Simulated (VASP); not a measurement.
VASP runs on CsPbCl₃ (space group Pm-3m) share one base input (PBE GGA, plane waves, VASP's PBE PAW potentials (set 64)) and change the settings named in each case.

POSCAR:
```
CsPbCl3
1
    5.5844190000     0.0000000000     0.0000000000
    0.0000000000     5.5844190000     0.0000000000
    0.0000000000     0.0000000000     5.5844190000
Cs Pb Cl
1 1 3
Direct
  0.0000000000   0.0000000000   0.0000000000
  0.5000000000   0.5000000000   0.5000000000
  0.0000000000   0.5000000000   0.5000000000
  0.5000000000   0.0000000000   0.5000000000
  0.5000000000   0.5000000000   0.0000000000
```

**INCAR**
```
ALGO = Normal
EDIFF = 1E-6
ENCUT = 300
GGA = PE
ISIF = 2
ISMEAR = 0
LASPH = .TRUE.
LCHARG = .FALSE.
LMAXMIX = 4
LREAL = .FALSE.
LWAVE = .FALSE.
NELM = 100
PREC = Accurate
SIGMA = 0.01
SYSTEM = CsPbCl3
```

File KPOINTS:
```
Automatic
0
gamma
3 3 3
```

POTCAR, in this order: Cs_sv Pb_d Cl (PBE.64 set). Program: vasp_std.

| change | E(σ→0) (eV/atom) | pressure (GPa) |
|---|---|---|
| base run | -3.5140 | 1.47 |
| GGA removed, POTCAR Cs_sv Pb_d Cl (LDA.64 set) | -3.9037 | -1.53 |
| GGA_COMPAT = .FALSE., LNONCOLLINEAR = .TRUE., LSORBIT = .TRUE., MAGMOM = 0.0 0.0 0.0 0.0 0.0 0.0 0.0 0.0 0.0 0.0 0.0 0.0 0.0 0.0 0.0, program vasp_ncl | -3.6158 | 1.35 |
| KPOINTS 1×1×1 Γ-centred mesh | ? | ? |

Question: Fill in the missing entries.

Answer: 
- KPOINTS 1×1×1 Γ-centred mesh, E(σ→0) (eV/atom): -4.1742
- KPOINTS 1×1×1 Γ-centred mesh, pressure (GPa): -1.60

Γ alone is far too coarse a mesh for this five-atom cell: the lower energy and the changed sign of the pressure are sampling errors, not a more stable state. Energies of different potentials or functionals have different zeros. At this cut-off the stress carries a Pulay error, which pulls relaxed volumes low.

The structure comes from a computed database's CsPbCl3 entry; how it stands against other phases isn't given here. The cell was not relaxed at this level, and it may have been scaled.
